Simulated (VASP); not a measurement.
# Bi2S2O (I4/mmm) in VASP: a series of runs, part 2 of 2

VASP 6.6.1. Earlier steps stand in the parts before.

### Step 3. Single point, PBEsol

This run uses another cell than the first one, of 24.20 Å³/atom.

The input, INCAR:

```
SYSTEM = Bi2S2O
  ALGO = Normal
  EDIFF = 1E-6
  ENCUT = 520
  GGA = PS
  ISIF = 2
  ISMEAR = 0
  LASPH = .TRUE.
  LCHARG = .TRUE.
  LELF = .TRUE.
  LREAL = .FALSE.
  LVHAR = .TRUE.
  LWAVE = .FALSE.
  NBANDS = 32
  NELM = 100
  PREC = Accurate
  SIGMA = 0.1
```

The input, KPOINTS:

```
k-points
0
G
  12 12 12
  0 0 0
```

The input, POSCAR:

```
Bi2S2O
1.0
   -2.2112366186      2.2112366186      6.1863814727
    2.2112366186     -2.2112366186      6.1863814727
    2.2112366186      2.2112366186     -6.1863814727
Bi S O
2 2 1
Direct
    0.3714409743      0.3714409743      0.0000000000
    0.6285590257      0.6285590257      0.0000000000
    0.2500000000      0.7500000000      0.5000000000
    0.7500000000      0.2500000000      0.5000000000
    0.0000000000      0.0000000000      0.0000000000
```

Potentials or basis: VASP PAW PBE potentials, release 64 (Bi_d, S, O).

Command:

```
cat potpaw_PBE.64/Bi_d/POTCAR potpaw_PBE.64/S/POTCAR potpaw_PBE.64/O/POTCAR > POTCAR
mpirun -np 1 vasp_std > vasp.out
```

OUTCAR:

```text
SYSTEM = Bi2S2O
   EDIFF = 1E-6
   ENCUT = 520
   GGA = PS
   ISIF = 2
   ISMEAR = 0
   LASPH = .TRUE.
   LREAL = .FALSE.
   NELM = 100
   PREC = Accurate

 ion  position               nearest neighbor table
   1  0.371  0.371  0.000-   3 2.67   4 2.67   3 2.67   4 2.67   2 3.18
   2  0.629  0.629  0.000-   3 2.67   4 2.67   3 2.67   4 2.67   1 3.18
   3  0.250  0.750  0.500-   2 2.67   1 2.67   1 2.67   2 2.67
   4  0.750  0.250  0.500-   2 2.67   1 2.67   1 2.67   2 2.67
   5  0.000  0.000  0.000-

  LATTYP: Found a body centered tetragonal cell.
 ALAT       =     4.4224732372
 C/A-ratio  =     2.7977021639

  Lattice vectors:

 A1 = (  -2.2112366186,   2.2112366186,   6.1863814727)
 A2 = (   2.2112366186,  -2.2112366186,   6.1863814727)
 A3 = (   2.2112366186,   2.2112366186,  -6.1863814727)

Analysis of symmetry for initial positions (statically):
=====================================================================
 Subroutine PRICEL returns:
 Original cell was already a primitive cell.

 Routine SETGRP: Setting up the symmetry group for a
 body centered tetragonal supercell.

 Subroutine GETGRP returns: Found 16 space group operations
 (whereof 16 operations were pure point group operations)
 out of a pool of 16 trial point group operations.

The static configuration has the point symmetry D_4h.

Analysis of symmetry for dynamics (positions and initial velocities):
=====================================================================
 Subroutine PRICEL returns:
 Original cell was already a primitive cell.

 Routine SETGRP: Setting up the symmetry group for a
 body centered tetragonal supercell.

 Subroutine GETGRP returns: Found 16 space group operations
 (whereof 16 operations were pure point group operations)
 out of a pool of 16 trial point group operations.

The dynamic configuration has the point symmetry D_4h.

 Subroutine INISYM returns: Found 16 space group operations
 (whereof 16 operations are pure point group operations),
 and found     1 'primitive' translations

----------------------------------------------------------------------------------------

                                     Primitive cell

  volume of cell :     120.9949

  direct lattice vectors                    reciprocal lattice vectors
    -2.211236619  2.211236619  6.186381473     0.000000000  0.226117818  0.080822691
     2.211236619 -2.211236619  6.186381473     0.226117818  0.000000000  0.080822691
     2.211236619  2.211236619 -6.186381473     0.226117818  0.226117818  0.000000000

  length of vectors
     6.931843225  6.931843225  6.931843225     0.240128247  0.240128247  0.319778885

  position of ions in fractional coordinates (direct lattice)
     0.371440974  0.371440974  0.000000000
     0.628559026  0.628559026  0.000000000
     0.250000000  0.750000000  0.500000000
     0.750000000  0.250000000  0.500000000
     0.000000000  0.000000000  0.000000000

  ion indices of the primitive-cell ions
   primitive index   ion index
                 1           1
                 2           2
                 3           3
                 4           4
                 5           5
[... 24 lines left out ...]

 Found    163 irreducible k-points:

 Following reciprocal coordinates:
            Coordinates               Weight
  0.000000  0.000000  0.000000      1.000000
  0.083333  0.000000  0.000000      8.000000
  0.166667  0.000000  0.000000      8.000000
  0.250000  0.000000  0.000000      8.000000
  0.333333  0.000000 -0.000000      8.000000
  0.416667  0.000000 -0.000000      8.000000
[... 16 lines left out ...]
  0.500000  0.166667  0.000000     16.000000
 -0.416667  0.166667  0.000000     16.000000
 [... further k-points ...]
   k-points           NKPTS =    163   k-points in BZ     NKDIM =    163   number of bands    NBANDS=     32
   number of dos      NEDOS =    301   number of ions     NIONS =      5
   total plane-waves  NPLWV = 157464
   dimension x,y,z NGX =    54 NGY =   54 NGZ =   54
   dimension x,y,z NGXF=   108 NGYF=  108 NGZF=  108
   ions per type =               2   2   1
   NGX,Y,Z   is equivalent  to a cutoff of  12.95, 12.95, 12.95 a.u.
   NGXF,Y,Z  is equivalent  to a cutoff of  25.90, 25.90, 25.90 a.u.
 SYSTEM =  Bi2S2O
   PREC   = accura    normal or accurate (medium, high low for compatibility)
   ISTART =      0    job   : 0-new  1-cont  2-samecut
   ICHARG =      2    charge: 1-file 2-atom 10-const
   ISPIN  =      1    spin polarized calculation?
   LNONCOLLINEAR =      F non collinear calculations
   LSORBIT =      F    spin-orbit coupling
   LASPH  =      T    aspherical Exc in radial PAW
   ENCUT  =  520.0 eV  38.22 Ry    6.18 a.u.  12.89 12.89 12.89*2*pi/ulx,y,z
   NELM   =    100;   NELMIN=  2; NELMDL= -5     # of ELM steps
   EDIFF  = 0.1E-05   stopping-criterion for ELM
   LREAL  =      F    real-space projection
   EDIFFG = 0.1E-04   stopping-criterion for IOM
   NSW    =      0    number of steps for IOM
   IBRION =     -1    ionic relax: 0-MD 1-quasi-New 2-CG
   NFREE  =      0    steps in history (QN), initial steepest desc. (CG)
   ISIF   =      2    stress and relaxation
   ISYM   =      2    0-nonsym 1-usesym 2-fastsym
   POTIM  = 0.5000    time-step for ionic-motion
   TEBEG  =    0.0;   TEEND  =   0.0 temperature during run
   PSTRESS=    0.0 pullay stress
   NELECT =      48.0000    total number of electrons
   NUPDOWN=      -1.0000    fix difference up-down
   EMIN   =  10.00;   EMAX   =-10.00  energy-range for DOS
   EFERMI =   0.00;   METHOD = LEGACY
   ISMEAR =     0;   SIGMA  =   0.10  broadening in eV -4-tet -1-fermi 0-gaus
   EFERMI_NEDOS =   21; number of points for ismear=-14 and -15
   IALGO  =     38    algorithm
   IMIX   =      4    mixing-type and parameters
     AMIX     =   0.40;   BMIX     =  1.00
     AMIX_MAG =   1.60;   BMIX_MAG =  1.00
  volume/ion in A,a.u.               =      24.20       163.30
  Fermi-wavevector in a.u.,A,eV,Ry     =   1.202909  2.273169 19.687504  1.446991
  Thomas-Fermi vector in A             =   2.338677
   LORBIT       =      0    0 simple, 1 ext, 2 COOP (PROOUT), +10 PAW based schemes
   GGA     = PS    functional components
   LHFCALC =     F    Hartree Fock is set to
   AEXX    =    0.0000 exact exchange contribution
   IVDW    =     0    specifies the selected vdW correction
   LEPSILON=     F    determine dielectric tensor
   LRPA    =     F    only Hartree local field effects (RPA)
 non-spin polarized calculation
 Gauss-broadening in eV      SIGMA  =   0.10
  energy-cutoff  :      520.00
  volume of cell :      120.99
 maximum number of plane-waves:      3290
 NGX is ok and might be reduce to    54
   NGX = 25   NGY = 25   NGZ = 25

 number of electron      48.0000000 magnetization

 Free energy of the ion-electron system (eV)
  ---------------------------------------------------
  ext. energy  EPLUGINS =         0.00000000
  ---------------------------------------------------
  free energy    TOTEN  =       -21.37690890 eV

  energy without entropy =      -21.36793888  energy(sigma->0) =      -21.37242389

 E-fermi :   4.8391     XC(G=0):  -9.6764

 val. band max:        4.8303921565   @ k =  -0.4167   0.4167   0.4167
 cond. band min:       4.8490869228   @ k =  -0.0833  -0.0833   0.0833
 fundamental gap:      0.0186947663
 Fermi energy:         4.8390669498

 k-point     1 :       0.0000    0.0000    0.0000
  band No.  band energies     occupation
      1     -18.5452      2.00000
      2     -18.4836      2.00000
      3     -18.4762      2.00000
      4     -18.4762      2.00000
      5     -18.4656      2.00000
      6     -18.4415      2.00000
[... 829 lines left out ...]
     31      11.9386      0.00000
     32      12.1842      0.00000

 [... further k-points ...]

------------------------ aborting loop because EDIFF is reached ----------------------------------------

  FORCE on cell =-STRESS in cart. coord.  units (eV):
  Direction    XX          YY          ZZ          XY          YZ          ZX
  --------------------------------------------------------------------------------------
  -------------------------------------------------------------------------------------
  Total       -0.0282500     -0.0282500     -0.0231714      0.0000000     -0.0000000      0.0000000
  in kB       -0.3740784     -0.3740784     -0.3068286      0.0000000     -0.0000000      0.0000000
  external PRESSURE =      -0.3516618 kB  Pullay stress =       0.0000000 kB

 VOLUME and BASIS-vectors are now :
 -----------------------------------------------------------------------------
  energy-cutoff  :      520.00
  volume of cell :      120.99
      direct lattice vectors                 reciprocal lattice vectors
    -2.211236619  2.211236619  6.186381473     0.000000000  0.226117818  0.080822691
     2.211236619 -2.211236619  6.186381473     0.226117818  0.000000000  0.080822691
     2.211236619  2.211236619 -6.186381473     0.226117818  0.226117818  0.000000000

 POSITION                                       TOTAL-FORCE (eV/Angst)
 -----------------------------------------------------------------------------------
      0.00000      0.00000      4.59575         0.000000      0.000000      0.019638
      0.00000      0.00000      7.77701         0.000000      0.000000     -0.019638
      2.21124      0.00000      3.09319        -0.000000     -0.000000     -0.000000
      0.00000      2.21124      3.09319        -0.000000     -0.000000      0.000000
      0.00000      0.00000      0.00000        -0.000000     -0.000000     -0.000000
 -----------------------------------------------------------------------------------
    total drift:                                0.000000      0.000000      0.000000

  FREE ENERGIE OF THE ION-ELECTRON SYSTEM (eV)
  ---------------------------------------------------
  free  energy   TOTEN  =       -21.3769089005 eV

  energy  without entropy=      -21.3679388782  energy(sigma->0) =      -21.37242389
```

OSZICAR:

```text
N       E                     dE             d eps       ncg     rms          rms(c)
DAV:   1     0.497283951302E+03    0.49728E+03   -0.23078E+04 10432   0.162E+03
DAV:   2     0.388168622435E+02   -0.45847E+03   -0.43713E+03 10720   0.443E+02
DAV:   3    -0.230394162184E+02   -0.61856E+02   -0.58203E+02 13656   0.163E+02
DAV:   4    -0.258453686316E+02   -0.28060E+01   -0.27863E+01 11832   0.362E+01
DAV:   5    -0.259649436592E+02   -0.11958E+00   -0.11955E+00 15768   0.764E+00    0.136E+01
DAV:   6    -0.255337923268E+02    0.43115E+00   -0.23973E+01 12264   0.252E+01    0.243E+01
DAV:   7    -0.223059904422E+02    0.32278E+01   -0.10071E+01 12712   0.105E+01    0.697E+00
DAV:   8    -0.215609919486E+02    0.74500E+00   -0.10768E+00 11216   0.452E+00    0.359E+00
DAV:   9    -0.215249772442E+02    0.36015E-01   -0.84618E-01 15216   0.347E+00    0.393E+00
DAV:  10    -0.213782395938E+02    0.14674E+00   -0.29100E-01 12912   0.214E+00    0.619E-01
DAV:  11    -0.213772828450E+02    0.95675E-03   -0.26179E-02 12792   0.692E-01    0.293E-01
DAV:  12    -0.213780253785E+02   -0.74253E-03   -0.41948E-03 14032   0.444E-01    0.291E-01
DAV:  13    -0.213769717713E+02    0.10536E-02   -0.89809E-04 13112   0.148E-01    0.849E-02
DAV:  14    -0.213769146805E+02    0.57091E-04   -0.23782E-04 13984   0.744E-02    0.246E-02
DAV:  15    -0.213769114242E+02    0.32563E-05   -0.14683E-05 11984   0.205E-02    0.945E-03
DAV:  16    -0.213769096768E+02    0.17475E-05   -0.95150E-07  9000   0.588E-03    0.406E-03
DAV:  17    -0.213769089005E+02    0.77625E-06   -0.59227E-07  8568   0.473E-03
   1 F= -.21376909E+02 E0= -.21372424E+02  d E =-.897002E-02
```

Run time: 16 min. Hardware: 1 thread of AMD EPYC 9R45 (Zen 5), shared host; peak memory 0.75 GiB.

Results:

| Quantity | Value |
| --- | --- |
| Free energy | -21.3769 eV |
| Pressure | 0.0 GPa |
| Largest force | 0.020 eV/Å |
| Band gap on the k mesh | zero (bands 24 and 25 overlap by 0.18 eV) |

Forces on the atoms (eV/Å):
```
Bi   0.000  0.000  0.020
Bi   0.000  0.000 -0.020
S    0.000  0.000  0.000
S    0.000  0.000  0.000
O    0.000  0.000  0.000
```

Levels at points of the mesh, in eV from the Fermi level:
```tsv
k point	band 20	band 21	band 22	band 23	band 24	band 25	band 26	band 27	band 28	band 29
(0.00, 0.00, 0.00)	-2.15	-1.75	-0.49	-0.49	-0.26	-0.22	1.57	1.81	1.81	4.27
(0.50, 0.00, 0.00)	-3.76	-2.16	-0.35	-0.21	-0.07	1.64	1.98	2.17	2.98	3.54
(0.50, 0.50, 0.00)	-1.44	-0.44	-0.23	-0.22	-0.17	1.49	1.74	1.86	3.64	4.77
(0.50, 0.50, 0.50)	-1.88	-1.88	-1.11	-0.33	-0.33	-0.23	1.74	1.74	2.74	3.26
```

Caveat: the PAW data sets were made with another functional, which shifts forces and pressure a little; spin-orbit coupling is left out, which moves the levels of the heavy elements.

The gap in the log of VASP goes by the Fermi energy; the results here count the filled bands.